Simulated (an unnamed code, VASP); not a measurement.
# ZrS2 in two plane-wave programs

Wanted: the spread between two codes on one cell, functional and k mesh. The structure shown is the end of the unnamed-code relaxation below.

Main program and level: unnamed code; plane waves, with VASP 6.6.1 beside it; PBEsol.

## Step 1: The starting structure

The cell holds 12 atoms: 4 Zr and 8 S. Cell: a = 7.267 Å, b = 7.267 Å, c = 17.898 Å, α = 90.0°, β = 90.0°, γ = 120.0°. Vacuum lies along c.

## Step 2: unnamed code: relaxation, PBEsol

The unnamed code runs on its PAW soft_1 files.

This run makes the geometry at which the two programs are then compared.

File input.yaml:

```yaml
crystal:
  lattice:
    - [7.243, 0.0, 0.0]
    - [-3.6215, 6.272622, 0.0]
    - [0.0, 0.0, 17.89845]
  atoms:
    - { symbol: Zr, position: [0.0, 0.0, 0.5] }
    - { symbol: Zr, position: [0.0, 0.5, 0.5] }
    - { symbol: Zr, position: [0.5, 0.0, 0.5] }
    - { symbol: Zr, position: [0.5, 0.5, 0.5] }
    - { symbol: S, position: [0.33333333, 0.16666667, 0.4190307] }
    - { symbol: S, position: [0.16666667, 0.33333333, 0.5809693] }
    - { symbol: S, position: [0.33333333, 0.66666667, 0.4190307] }
    - { symbol: S, position: [0.16666667, 0.83333333, 0.5809693] }
    - { symbol: S, position: [0.83333333, 0.16666667, 0.4190307] }
    - { symbol: S, position: [0.66666667, 0.33333333, 0.5809693] }
    - { symbol: S, position: [0.83333333, 0.66666667, 0.4190307] }
    - { symbol: S, position: [0.66666667, 0.83333333, 0.5809693] }
kpoints:
  mp_grid: { grid: [5, 5, 2] }
scf:
  occupations: { method: fermi_dirac, width: 0.02 }
hamiltonian:
  xc: pbesol
  pseudopotentials: { kind: paw, paw: { folder: soft_1 }, xc_functional: pbe }
basis:
  ecutwfc: 600
output:
  forces: true
  stress: true
relax:
  f_tol: 0.005
  max_steps: 70
  cell: { stress_tol: 0.02, p_target: 0, fix: [c, alpha, beta, gamma] }
```

The run is started by

```console
> dft run input.yaml --threads 4 --pin off --max-ram 10240MiB --backend cpu --events-out ev --progress --plain --runs-dir out
```

Numbers of over 12 decimals in the logs are rounded to 6 here.

The program printed:

```text
Warning: crystal.symmetry: narrowed to the stabiliser of the fixed cell quantities (relax.cell.fix) — unitary ops 48 → 16. The narrowing is safe, since a smaller group never makes results wrong: the run goes on under it, on as many k-points as the starting group would need, or more. Excluded: 32 operations that would move a fixed cell quantity at a test strain (relax.cell.fix fixes c, alpha, beta, gamma). The cell can leave their symmetry as it relaxes.
Engine: dft, aarch64-unknown-linux-gnu
Pseudopotentials: kind: paw
Pseudopotential: Zr, paw, valence charge 12, recommended cutoff 420 eV (normal), soft_1/Zr.paw
Pseudopotential: S, paw, valence charge 6, recommended cutoff 420 eV (normal), soft_1/S.paw
Functional definition: PBEsol
  exchange = pbesol_x
  correlation = pbesol_c
Crystal: 12 atoms, lattice volume = 813.173 Å³
Basis set: ecut = 600 eV, 27173 PW (Γ), exchange–correlation on 120×120×288 points (8 copies of the dense FFT grid, shifted against one another)
Bands: 60, of which v1, the nominal top of the filled ones, is band 48 counted from 1 (47 counted from 0)
Symmetry: 16 space group operations
k-points: 18 of 50
Non-local potential: Zr, projectors of the file, l = 0: 3, l = 1: 2, l = 2: 2, l = 3: 1
Non-local potential: S, projectors of the file, l = 0: 2, l = 1: 2, l = 2: 1
PAW form: soft (Blöchl's): semilocal exchange-correlation on the pseudo side does not see the compensation charge
PAW frozen core: Zr, regenerated for the run's functional, and the local potential with it (the file was generated under x = pbe(κ = 0.804, μ = 0.219515), c = pbe(β = 0.066725))
PAW frozen core: S, regenerated for the run's functional, and the local potential with it (the file was generated under x = pbe(κ = 0.804, μ = 0.219515), c = pbe(β = 0.066725))
PAW one-centre angular grid: Zr, 590 points (default); XC on 64 Gauss nodes
PAW one-centre angular grid: S, 110 points (default); XC on 64 Gauss nodes
Initial density: superposition of atomic densities (neutral atoms: chi_scale 0, normalization atom)
Initial wavefunctions: pseudopotential atomic-orbital guess
Functional: x = pbesol(κ = 0.804, μ = 0.123457), c = pbesol(β = 0.046)
SCF iter   1: F=—  HF=-23615.732395 eV  |F-HF|=—  |Δ(HF+E_count)|=         —  Δρ=2.79e-2  dr2=9.86e0  ethr=3.10e-3  ⟨swp⟩=9.1  Hψ=5666  notcnv=0
preconditioner: auto → Resta (q_TF=auto, 1.911 Å⁻¹)  ε∞=2.7  [insulator: Δε(μ)=1.830 eV  Ē_g=7.970 eV  σ=0.020 eV  W_gap=1.00  n_scr=94 (ndim 8)  ℏωp=10.4 eV  f_vac=0.625  D(μ)=0.00/eV (n_scr^D=0)  ε∞_Penn≈2.7  vacuum switching on, ρ_ref=4.6e-3 e/Å³]
SCF iter   2: F=—  HF=-23612.765171 eV  |F-HF|=—  |Δ(HF+E_count)|=    2.97e0  Δρ=1.04e-2  dr2=1.24e0  ethr=3.10e-3  ⟨swp⟩=4.0  Hψ=2894  notcnv=0  defer=122
SCF iter   3: F=—  HF=-23612.563526 eV  |F-HF|=—  |Δ(HF+E_count)|=   2.02e-1  Δρ=5.23e-3  dr2=2.43e-1  ethr=1.29e-3  ⟨swp⟩=3.0  Hψ=1538  notcnv=0  defer=122
SCF iter   4: F=—  HF=-23612.540123 eV  |F-HF|=—  |Δ(HF+E_count)|=   2.34e-2  Δρ=1.93e-3  dr2=2.86e-2  ethr=2.53e-4  ⟨swp⟩=3.0  Hψ=1570  notcnv=0  defer=122
SCF iter   5: F=—  HF=-23612.543087 eV  |F-HF|=—  |Δ(HF+E_count)|=   2.96e-3  Δρ=2.45e-4  dr2=9.29e-4  ethr=2.98e-5  ⟨swp⟩=2.3  Hψ=1688  notcnv=0  defer=114
SCF iter   6: F=—  HF=-23612.543787 eV  |F-HF|=—  |Δ(HF+E_count)|=   7.00e-4  Δρ=9.09e-5  dr2=1.71e-4  ethr=9.68e-7  ⟨swp⟩=2.2  Hψ=1593  notcnv=0  defer=114
SCF iter   7: F=—  HF=-23612.543765 eV  |F-HF|=—  |Δ(HF+E_count)|=   2.22e-5  Δρ=1.83e-5  dr2=6.99e-6  ethr=1.79e-7  ⟨swp⟩=2.0  Hψ=1352  notcnv=0  defer=114
SCF iter   8: F=—  HF=-23612.544061 eV  |F-HF|=—  |Δ(HF+E_count)|=   2.96e-4  Δρ=1.98e-6  dr2=2.85e-8  ethr=1.04e-10  ⟨swp⟩=4.3  Hψ=6057  notcnv=0
SCF iter   9: F=-23612.544061 eV  HF=-23612.544061 eV  |F-HF|=6.26e-10  |Δ(HF+E_count)|=   1.51e-8  Δρ=3.34e-7  dr2=2.01e-9  ethr=2.97e-11  ⟨swp⟩=2.9  Hψ=3666  notcnv=0
SCF 1 converged in 9 iterations: F = -23612.544061 eV  dr2 = 2.01e-9
  greatest PAW one-centre occupation: 0.995 electrons in one spin orbital (limit 2), on the Zr atom at site 3 (counted from 0), in its partial waves of l = 0
relax step   1: F+E_penalty+E_count = -23612.54406095 eV  Δ(F+E_penalty+E_count) = +0.000e0 eV  max|allowed force component| = 4.984e-2 eV/Å  Δτ_max = 0.0000 Å  P = +0.202 GPa  Ω = 813.173 Å³  fix = [c, alpha, beta, gamma]  reactions: c +0.114 GPa; alpha -0.000, beta +0.000, gamma -0.000 GPa/rad  (9 SCF iters, dr2 threshold 1.00e-7 eV, accepted)
[...]
relax step   2: F+E_penalty+E_count = -23612.54681245 eV  Δ(F+E_penalty+E_count) = -2.752e-3 eV  max|allowed force component| = 2.017e-2 eV/Å  Δτ_max = 0.0031 Å  P = -0.100 GPa  Ω = 821.809 Å³  energy of the carried Pulay correction = -2.110e-5 eV  fix = [c, alpha, beta, gamma]  reactions: c -0.046 GPa; alpha -0.000, beta +0.000, gamma -0.000 GPa/rad  (6 SCF iters, dr2 threshold 1.55e-7 eV, accepted)
[...]
relax step   3: F+E_penalty+E_count = -23612.54793746 eV  Δ(F+E_penalty+E_count) = -1.125e-3 eV  max|allowed force component| = 1.459e-3 eV/Å  Δτ_max = 0.0017 Å  P = -0.002 GPa  Ω = 818.667 Å³  energy of the carried Pulay correction = -1.344e-5 eV  fix = [c, alpha, beta, gamma]  reactions: c -0.003 GPa; alpha +0.000, beta -0.000, gamma +0.000 GPa/rad  (6 SCF iters, dr2 threshold 4.00e-8 eV, accepted)
[...]
relax step   4: F+E_penalty+E_count = -23612.54795067 eV  Δ(F+E_penalty+E_count) = -1.321e-5 eV  max|allowed force component| = 1.467e-3 eV/Å  Δτ_max = 0.0000 Å  P = -0.002 GPa  Ω = 818.667 Å³  fix = [c, alpha, beta, gamma]  reactions: c -0.003 GPa; alpha -0.000, beta +0.000, gamma -0.000 GPa/rad  stress off target by 1.90e-3 GPa on what of the cell is left free  SCF on the basis re-selected at this cell (its energy is not comparable with the rows above)  (7 SCF iters)
basis re-selected at this cell: Δ(F+E_penalty+E_count) = -1.321e-5 eV, ΔP = +0.000 GPa vs the last step (what re-selecting the basis moved, of the pressure what is left beyond the Pulay correction that the steps carried, after the strain that the cell walked since its last selection, with what the two solves' SCF thresholds leave and, on support functions, any second-order correction that the steps lacked; it is no m [...]
SCF converged after 7 iterations
Free energy (F): -23612.547951 eV
Harris-Foulkes:  -23612.547951 eV  (|F-HF|=1.82e-11)
Internal energy: -23612.547951 eV  (E = F + TS)
E sigma→0 (E₀):  -23612.547951 eV
Fermi energy:    -1.457208 eV
--- Per-component energies (eV) ---
  E_band       = -1514.812626
  E_kinetic    = 2107.650664
  E_local      = -36456.700691  (includes V_loc(G=0)·N_el)
  E_nonlocal   = 574.842450
  E_hartree    = 17053.958051
  E_xc         = -1320.448328
  E_vxc        = -1391.885259  (∫ρ·V_xc dr)
  E_paw        = -16375.535611  (= ΣΔE_a)
  E_vpaw       = -456.636112  (= ΣTr[D̂ρ^β])
  E_aug_tail   = -0.000019  (compensation charges beyond the density's cutoff)
  E_ewald      = 10802.527054
  E_core_change = 1.158479  (= ΣΔE_core)
  E_smearing   = -0.000000  (= −TS)
  E_closure    = 0.000000  (closes the sum)
  Σ components = -23612.547951   (vs F -23612.547951, Δ=0.00e0)
--- Forces (eV/Å), atoms counted from 1 ---
  atom   1  Zr    -0.00000000     0.00000000     0.00000000
  atom   2  Zr     0.00000000     0.00000000    -0.00000000
  atom   3  Zr     0.00000000     0.00000000    -0.00000000
  atom   4  Zr    -0.00000000     0.00000000    -0.00000000
  atom   5  S      0.00000002    -0.00000001     0.00146727
  atom   6  S     -0.00000002     0.00000001    -0.00146727
  atom   7  S      0.00000002    -0.00000001     0.00146727
  atom   8  S     -0.00000002     0.00000001    -0.00146727
  atom   9  S      0.00000002    -0.00000001     0.00146727
  atom  10  S     -0.00000002     0.00000001    -0.00146727
  atom  11  S      0.00000002    -0.00000001     0.00146727
  atom  12  S     -0.00000002     0.00000001    -0.00146727
  max |Σ_I F_I| component: 2.78e-17 eV/Å
--- Stress (GPa, compression-positive) ---
       -0.001897       0.000000      -0.000000
        0.000000      -0.001897       0.000000
       -0.000000       0.000000      -0.003326
  P = ⅓ Tr σ = -0.0024 GPa (-0.024 kbar)
--- Relaxed structure (3 steps of the walk, 3 accepted, 1 SCFs on fresh bases) ---
  F+E_penalty+E_count = -23612.54795067 eV   max|allowed force component| = 1.467e-3 eV/Å   (the final SCF, on the basis selected at the relaxed cell)
  cell:  # Å, volume = 818.6665 Å³
    - [7.267424, -1.904616846046305e-18, 0]
    - [-3.633712, 6.293774, 0]
    - [0, 0, 17.89845]
  atoms:
    - { symbol: Zr, position: [0, 0, 0.5] }
    - { symbol: Zr, position: [-5.551115123125783e-17, 0.5, 0.5] }
    - { symbol: Zr, position: [0.500000, 0, 0.5] }
    - { symbol: Zr, position: [0.5, 0.5, 0.5] }
    - { symbol: S, position: [0.333333, 0.166667, 0.419109] }
    - { symbol: S, position: [0.166667, 0.333333, 0.580891] }
    - { symbol: S, position: [0.333333, 0.666667, 0.419109] }
    - { symbol: S, position: [0.166667, 0.833333, 0.580891] }
    - { symbol: S, position: [0.833333, 0.166667, 0.419109] }
    - { symbol: S, position: [0.666667, 0.333333, 0.580891] }
    - { symbol: S, position: [0.833333, 0.666667, 0.419109] }
    - { symbol: S, position: [0.666667, 0.833333, 0.580891] }
```

Together with a second run for the bands and any earlier pass of the relaxation (not shown), it took 2.2 min on 4 threads of Arm Neoverse V1, shared host.

The column dr2 measures how far the density is from self-consistency, as an energy; F and HF (Harris–Foulkes) agree once it is small.

(Continued in part 2 of 2.)

[Lines on the potential files, build, host, timing and source positions are cut from VASP's logs without a mark.]

[Logs are printed without paths, hosts, clocks, repeated set-up lines and the standing remarks that a program may print on its own settings, such as how far it seeks lower states.]

[Hosts, paths, dates, database ids (printed as entryN), source tags and the programs' standing remarks are cut or masked in the printed files.]

[VASP runs that did not converge can be left out without a line of their own.]
